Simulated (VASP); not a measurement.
Runs of VASP 6.6.1 on RaSe. It takes space group Pm-3m (No. 221, cubic). The conventional cell has a = 4.014 Å, b = 4.014 Å, c = 4.014 Å, α = 90.00°, β = 90.00°, γ = 90.00°. Ra (site symmetry m-3m) is surrounded by 8 Se at 3.48 Å. Se (site symmetry m-3m) is surrounded by 8 Ra at 3.48 Å. The cell comes from a database or a generator and needn't be the stable form of this composition.

```tsv
cell	k mesh	gap on the mesh (eV)	pressure (GPa)
Pm-3m, 32.34 Å³/atom	6 × 6 × 6	1.52	0.0
Pm-3m, 42.82 Å³/atom	4 × 4 × 4	1.03	-6.3
Pm-3m, 41.04 Å³/atom	4 × 4 × 4	(a)	-5.8
Pm-3m, 32.31 Å³/atom	6 × 6 × 6	1.52	0.0
```

Alike in all rows: task single point; level PBEsol; potentials or basis VASP PAW PBE potentials, release 64 (Ra_sv, Se); no spin polarisation; cutoff (eV) 520; smearing gaussian 0.05 eV.

Fill in the values left out.

(a) 1.20.

Caveats: the PAW data sets were made with another functional, which shifts forces and pressure a little; spin-orbit coupling is left out, which moves the levels of the heavy elements.

A k mesh can miss the band edges, and the runs leave out spin-orbit coupling on Ra, Se.

Timing: 4 timed runs behind this (PBEsol single point; inputs of 2 atoms) took 15 to 18 s of wall time each, on one MPI rank of Intel Xeon Platinum 8488C (Sapphire Rapids). Launch command: `mpirun -np 1 vasp_std > vasp.out`. The hosts were shared with other jobs.
